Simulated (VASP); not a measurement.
Method: LDA (Ceperley-Alder, Perdew-Zunger), VASP's LDA PAW potentials (set 64) (plane waves; VASP).

VASP ran on this input.

KPOINTS:
```
Automatic mesh
0
G
15 15 15
```

**INCAR**
```
ALGO = Normal
EDIFF = 1E-8
EDIFFG = -0.001
ENCUT = 400
IBRION = 1
ISIF = 2
ISMEAR = 1
LASPH = .TRUE.
LCHARG = .FALSE.
LMAXMIX = 4
LREAL = .FALSE.
LWAVE = .FALSE.
NELM = 100
NSW = 30
PREC = Accurate
SIGMA = 0.1
SYSTEM = Rh
```

**POSCAR**
```
Rh
1.0
  0.0000000000   1.8884149408   1.8884149408
  1.8884149408   0.0000000000   1.8884149408
  1.8884149408   1.8884149408   0.0000000000
Rh
1
Direct
  0.0000000000   0.0000000000   0.0000000000
```

POTCAR, in this order: Rh_pv (LDA.64 set). Program: vasp_std.

What VASP printed:

File OSZICAR:
```
       N       E                     dE             d eps       ncg     rms          rms(c)
DAV:   1     0.937525755129E+02    0.93753E+02   -0.81340E+03  2656   0.120E+03
DAV:   2    -0.801575879933E+01   -0.10177E+03   -0.97435E+02  2727   0.346E+02
DAV:   3    -0.924815515323E+01   -0.12324E+01   -0.12287E+01  3066   0.433E+01
DAV:   4    -0.925522083410E+01   -0.70657E-02   -0.70651E-02  2896   0.339E+00
DAV:   5    -0.925532570907E+01   -0.10487E-03   -0.10487E-03  3021   0.379E-01    0.112E+01
DAV:   6    -0.870816443962E+01    0.54716E+00   -0.12598E+00  2736   0.166E+01    0.375E+00
DAV:   7    -0.868547387837E+01    0.22691E-01   -0.21660E-02  3030   0.178E+00    0.178E+00
DAV:   8    -0.867992455132E+01    0.55493E-02   -0.43539E-03  2763   0.109E+00    0.173E-01
DAV:   9    -0.867981218931E+01    0.11236E-03   -0.10245E-04  3117   0.162E-01    0.475E-02
DAV:  10    -0.867981774918E+01   -0.55599E-05   -0.30209E-06  2913   0.256E-02    0.318E-03
DAV:  11    -0.867981776590E+01   -0.16721E-07   -0.16592E-07  3053   0.566E-03    0.797E-04
DAV:  12    -0.867981776738E+01   -0.14843E-08   -0.72816E-09  1767   0.144E-03
   1 F= -.86798178E+01 E0= -.86797607E+01  d E =-.867982E+01
```

OUTCAR:
```
------------------------ aborting loop because EDIFF is reached ----------------------------------------
  FORCE on cell =-STRESS in cart. coord.  units (eV):
  Direction    XX          YY          ZZ          XY          YZ          ZX
  --------------------------------------------------------------------------------------
  Total       -0.5101111     -0.5101111     -0.5101111      0.0000000     -0.0000000      0.0000000
  in kB      -60.6810521    -60.6810521    -60.6810521      0.0000000     -0.0000000      0.0000000
  external PRESSURE =     -60.6810521 kB  Pullay stress =       0.0000000 kB
  volume of cell :       13.47
      direct lattice vectors                 reciprocal lattice vectors
     0.000000000  1.888414941  1.888414941    -0.264772317  0.264772317  0.264772317
     1.888414941  0.000000000  1.888414941     0.264772317 -0.264772317  0.264772317
     1.888414941  1.888414941  0.000000000     0.264772317  0.264772317 -0.264772317
 POSITION                                       TOTAL-FORCE (eV/Angst)
 -----------------------------------------------------------------------------------
      0.00000      0.00000      0.00000        -0.000000     -0.000000     -0.000000
 -----------------------------------------------------------------------------------
    total drift:                                0.000000     -0.000000      0.000000
  FREE ENERGIE OF THE ION-ELECTRON SYSTEM (eV)
  ---------------------------------------------------
  free  energy   TOTEN  =        -8.6798177674 eV

  energy  without entropy=       -8.6796467126  energy(sigma->0) =       -8.67976075

 reached required accuracy - stopping structural energy minimisation
```
(Selected blocks of OUTCAR.)

The compound is Rh in the fcc structure. This cell is one point of a volume scan, at 1.02 of the reference volume.
